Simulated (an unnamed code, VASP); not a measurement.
# Cross-check of PtSe2 between VASP and the unnamed code, part 2 of 2

One calculation is typed for both programs; each brings its own data sets. How far apart do they land? The cell is taken from a series of runs on this material, whose earlier steps may have relaxed, scaled, displaced or heated it; both programs get it as it stands.

VASP 6.6.1 and the unnamed code.

So far: Set-up; VASP: zone-centre phonons, PBE.

## Step 3: unnamed code: zone-centre phonons, PBE

Level of this step: the unnamed code beside VASP: Kohn-Sham DFT, plane waves, PBE (unnamed code).

The unnamed code runs on its PAW soft_1 files.

The same cell, functional, mesh and smearing now go to the unnamed code, which takes its cutoff from its data sets.

Contents of input.yaml:

```yaml
crystal:
  lattice:
    - [3.5629392304, 0.0, 0.0]
    - [-1.7814696152, 3.0855958857, 0.0]
    - [0.0, 0.0, 30.46]
  atoms:
    - { symbol: Pt, position: [0.3333333333, 0.6666666667, 0.3282994091] }
    - { symbol: Se, position: [0.6666666667, 0.3333333333, 0.3780927269] }
    - { symbol: Se, position: [0.6666666667, 0.3333333333, 0.2785060913] }
  periodic: [true, true, false]
kpoints:
  mp_grid: { grid: [15, 15, 1] }
hamiltonian:
  xc: pbe
  pseudopotentials: { kind: paw, paw: { folder: soft_1 } }
scf:
  occupations: { method: methfessel_paxton, width: 0.2 }
output:
  eigenvalues: true
phonons:
  method: dfpt
```

On the command line:

```console
$ dft run input.yaml --threads 4 --pin off --max-ram 16384MiB --backend cpu --events-out ev --progress --plain --runs-dir out
```

Numbers of over 12 decimals in the logs are rounded to 6 here.

The log of the run:

```text
Warning: crystal.symmetry: narrowed to the stabiliser of the run's FFT grids — unitary ops 12 → 6. A phonons.method: dfpt run fills in the rows of the dynamical matrix that it does not solve by its symmetry operations, which is exact only for operations that map its FFT grids onto themselves: filled in by any other, the frequencies could depend on the order in which like atoms are typed, or, by more than the grids' own error, on where the crystal sits among the grids' points. Excluded: 6 operations. The run can therefore solve more perturbations, solve them on more k-points, or both, and cost more. [rest of the remark cut]
Engine: dft, aarch64-unknown-linux-gnu
Pseudopotentials: kind: paw
Pseudopotential: Pt, paw, valence charge 18, recommended cutoff 420 eV (normal), soft_1/Pt.paw
Pseudopotential: Se, paw, valence charge 16, recommended cutoff 420 eV (normal), soft_1/Se.paw
Functional definition: PBE
  parameter kappa = 0.804
  parameter beta = 0.066725
  exchange = pbe_x(kappa = kappa, mu = beta*pi^2/3)
  correlation = pbe_c(beta = beta)
Crystal: 3 atoms, lattice volume = 334.871 Å³
Basis set: ecut = 420 eV, 6455 PW (Γ), exchange–correlation on 48×48×432 points (8 copies of the dense FFT grid, shifted against one another)
Bands: 30, of which v1, the nominal top of the filled ones, is band 25 counted from 1 (24 counted from 0)
Symmetry: 12 space group operations
k-points: 64 of 225 (irreducible under 2 space group operations, time reversal used)
Non-local potential: Pt, projectors of the file, l = 0: 3, l = 1: 2, l = 2: 2, l = 3: 1
Non-local potential: Se, projectors of the file, l = 0: 2, l = 1: 2, l = 2: 3, l = 3: 1
PAW form: soft (Blöchl's): semilocal exchange-correlation on the pseudo side does not see the compensation charge
PAW one-centre angular grid: Pt, 590 points (default); XC on 64 Gauss nodes
PAW one-centre angular grid: Se, 590 points (default); XC on 64 Gauss nodes
Initial density: superposition of atomic densities (neutral atoms: chi_scale 0, normalization atom)
Initial wavefunctions: pseudopotential atomic-orbital guess
Functional: x = pbe(κ = 0.804, μ = 0.219515), c = pbe(β = 0.066725)
SCF iter   1: F=—  HF=-23463.253044 eV  |F-HF|=—  |Δ(HF+E_count)|=         —  Δρ=2.92e-2  dr2=3.12e0  ethr=3.10e-3  ⟨swp⟩=12.1  Hψ=11203  notcnv=0
preconditioner: auto → LDOS  [metal: Δε(μ)=0.048 eV  Ē_g=8.890 eV  σ=0.200 eV  W_gap=0.20  n_scr=18 (ndim 8)  ℏωp=9.5 eV  f_vac=0.776  D(μ)=2.25/eV (n_scr^D=10)  β→1.0]
SCF iter   2: F=—  HF=-23462.782227 eV  |F-HF|=—  |Δ(HF+E_count)|=   4.71e-1  S|Δr|=    0.00e0  Δρ=8.47e-3  dr2=3.14e-1  ethr=3.10e-3  ⟨swp⟩=3.0  Hψ=5051  notcnv=0
SCF iter   3: F=—  HF=-23462.717641 eV  |F-HF|=—  |Δ(HF+E_count)|=   6.46e-2  S|Δr|=    0.00e0  Δρ=3.91e-3  dr2=8.26e-2  ethr=6.29e-4  ⟨swp⟩=3.2  Hψ=4846  notcnv=0
SCF iter   4: F=—  HF=-23462.690831 eV  |F-HF|=—  |Δ(HF+E_count)|=   2.68e-2  S|Δr|=    0.00e0  Δρ=1.02e-3  dr2=3.43e-3  ethr=1.65e-4  ⟨swp⟩=3.8  Hψ=4953  notcnv=0
SCF iter   5: F=—  HF=-23462.690091 eV  |F-HF|=—  |Δ(HF+E_count)|=   7.40e-4  S|Δr|=    0.00e0  Δρ=1.76e-4  dr2=9.59e-5  ethr=6.86e-6  ⟨swp⟩=2.9  Hψ=3892  notcnv=0
SCF iter   6: F=—  HF=-23462.690163 eV  |F-HF|=—  |Δ(HF+E_count)|=   7.14e-5  S|Δr|=    0.00e0  Δρ=4.76e-5  dr2=8.23e-6  ethr=1.92e-7  ⟨swp⟩=3.5  Hψ=4339  notcnv=0
SCF iter   7: F=—  HF=-23462.690167 eV  |F-HF|=—  |Δ(HF+E_count)|=   4.68e-6  S|Δr|=    0.00e0  Δρ=4.77e-6  dr2=7.91e-8  ethr=1.65e-8  ⟨swp⟩=3.0  Hψ=4116  notcnv=0
SCF iter   8: F=—  HF=-23462.690269 eV  |F-HF|=—  |Δ(HF+E_count)|=   1.01e-4  S|Δr|=    0.00e0  Δρ=8.01e-7  dr2=2.34e-9  ethr=1.58e-10  ⟨swp⟩=4.2  Hψ=4928  notcnv=0
SCF iter   9: F=—  HF=-23462.690269 eV  |F-HF|=—  |Δ(HF+E_count)|=   1.66e-8  S|Δr|=    0.00e0  Δρ=1.39e-7  dr2=1.28e-10  ethr=4.67e-12  ⟨swp⟩=3.6  Hψ=4400  notcnv=0
SCF iter  10: F=—  HF=-23462.690269 eV  |F-HF|=—  |Δ(HF+E_count)|=  9.20e-10  S|Δr|=    0.00e0  Δρ=6.63e-8  dr2=1.25e-11  ethr=1.00e-12  ⟨swp⟩=16.9  Hψ=15144  notcnv=0
SCF iter  11: F=-23462.690269 eV  HF=-23462.690269 eV  |F-HF|=8.37e-11  |Δ(HF+E_count)|=  5.09e-11  S|Δr|=    0.00e0  Δρ=1.88e-8  dr2=1.46e-12  ethr=1.00e-12  ⟨swp⟩=8.0  Hψ=10514  notcnv=0
SCF 1 converged in 11 iterations: F = -23462.690269 eV  dr2 = 1.46e-12
  greatest PAW one-centre occupation: 1.000 electrons in one spin orbital (limit 2), on the Pt atom at site 0 (counted from 0), in its partial waves of l = 0
DFPT response loops at Γ: preconditioner auto → none (partly filled bands, converged f_vac=0.778); β = 0.50; Broyden in place of MSR1
SCF converged after 11 iterations
Stability not checked: this state was not tested for a lower state beside it, because cold or Methfessel-Paxton smearing, or corrected tetrahedra, fill the levels in a way that the test cannot read (fill_not_monotonic; see scf.lower_state_search)
Free energy (F): -23462.690269 eV
Harris-Foulkes:  -23462.690269 eV  (|F-HF|=8.37e-11)
Internal energy: -23462.697133 eV  (E = F + TS)
E sigma→0 (E₀):  -23462.691985 eV
Entropy (-TS):   0.006864 eV (2.288 meV/atom)
Fermi energy:    -4.736695 eV
Step filling:    the computed levels leave a gap of 0.0000 eV = 0.0 smearing widths at the electron count; against every level under it full and every level over it empty, smearing changes F+E_penalty+E_count by +2.467 meV and its σ→0 estimate by +0.751 meV
--- Per-component energies (eV) ---
  E_band       = -1846.117783
  E_kinetic    = 815.749355
  E_local      = -132971.779495  (includes V_loc(G=0)·N_el)
  E_nonlocal   = -502.872808
  E_hartree    = 65979.408823
  E_xc         = -400.863703
  E_vxc        = -449.899170  (∫ρ·V_xc dr)
  E_paw        = -13745.200589  (= ΣΔE_a)
  E_vpaw       = -696.133787  (= ΣTr[D̂ρ^β])
  E_aug_tail   = 0.000336  (compensation charges beyond the density's cutoff)
  E_ewald      = 57362.860949
  E_smearing   = 0.006864  (= −TS)
  E_closure    = -0.000000  (closes the sum)
  Σ components = -23462.690269   (vs F -23462.690269, Δ=0.00e0)
--- Band table (eV; the first three rows and the last of 64) ---
  k-point 0: bands = [... 21 lower, -7.4016, -6.5453, -4.0625, -4.0625, -3.8481, -3.8481, -1.8753 (-1.8753°), -0.4181, ... 1 higher]
  k-point 1: bands = [... 21 lower, -7.4476, -6.4723, -4.2761, -4.1135, -4.0211, -3.9519, -1.5735 (-1.5735°), -0.3389, ... 1 higher]
  k-point 2: bands = [... 21 lower, -7.5884, -6.3334, -4.7094, -4.6206, -4.2335, -3.9106, -0.9951 (-0.9952°), -0.1225, ... 1 higher]
  k-point 63: bands = [... 21 lower, -8.0938, -7.3922, -6.7876, -5.5812, -4.4918, -3.5001, -0.4629, 1.5518, ... 1 higher]
  ° read free of the cell's end (the report's vacuum.weakly_bound_levels)
--- Phonons (Γ-DFPT): 6 representative perturbations + reference, on 64 of 225 k-points (Σ response iterations 30) ---
  ASR residual: 4.269e-5 → 0.000e0 eV/Å²; symmetrization residual: 2.278e-5 eV/Å²
  The last average, over the group as it would stand without the narrowing to the FFT grids, took up to 3.607e-6 eV/Å² of the zone centre's force constants
  ASR residual per site (eV/Å²): 4.27e-5 2.32e-5 3.09e-5
  Γ frequencies (cm⁻¹): 0.00 0.00 0.00 104.18 104.18 121.49 121.49 137.53 194.55
  non-analytic LO–TO correction: not included (Born effective charges unavailable; polar crystals: no LO–TO splitting at Γ)
```

The job ended after 2.5 min (4 threads of Arm Neoverse V1, shared host; peak memory 2.2 GiB).

## Step 4: Differences

Known differences besides the potentials themselves: the unnamed code cuts the interaction across the vacuum, VASP repeats the sheet without a dipole correction; the data sets hold 50 valence electrons in the unnamed code (on its PAW soft_1 files) and 22 in VASP; the cutoff is 420 eV in the unnamed code and 500 eV in VASP. Total energies have different zeros and are not compared.

Compared:

```
                  quantity  unnamed  VASP  difference
optical mode 1 to 2 (cm⁻¹)   104.2  105.0     -0.78 %
optical mode 3 to 4 (cm⁻¹)   121.5  122.7     -1.00 %
     optical mode 5 (cm⁻¹)   137.5  138.8     -0.91 %
     optical mode 6 (cm⁻¹)   194.6  195.1     -0.26 %
```

Modes are paired by rising frequency, not by their patterns, so a pair may set unlike modes beside each other; they are those without the splitting of longitudinal modes. Where the cell holds vacuum, a pressure given here is an average over it and none of the material.

## Step 5: Summary of results

| Quantity | Value |
| --- | --- |
| r.m.s. difference of the optical zone-centre modes, each program's sorted by frequency (zone-centre phonons, PBE) | 1.0 cm⁻¹ |
| difference in optical mode 3 to 4 (zone-centre phonons, PBE) | -1.0 % |

In words: The r.m.s. difference of the optical zone-centre modes, each program's sorted by frequency is 1.0 cm⁻¹ (zone-centre phonons, PBE). The data sets hold unlike numbers of valence electrons (50 in the unnamed code and 22 in VASP), so part of the differences may come from the potentials. Among the rows given in per cent, the largest difference of the zone-centre phonons, PBE pair is in optical mode 3 to 4, -1.0 %. Such differences can come from data sets, numerical settings and the points named under the comparisons, not from the functional's error against experiment.

[Lines on the potential files, build, host, timing and source positions are cut from VASP's logs without a mark.]

[Logs are printed without paths, hosts, clocks, repeated set-up lines and the standing remarks that a program may print on its own settings, such as how far it seeks lower states.]

[Hosts, paths, dates, database ids (printed as entryN), source tags and the programs' standing remarks are cut or masked in the printed files.]

[VASP runs that did not converge can be left out without a line of their own.]
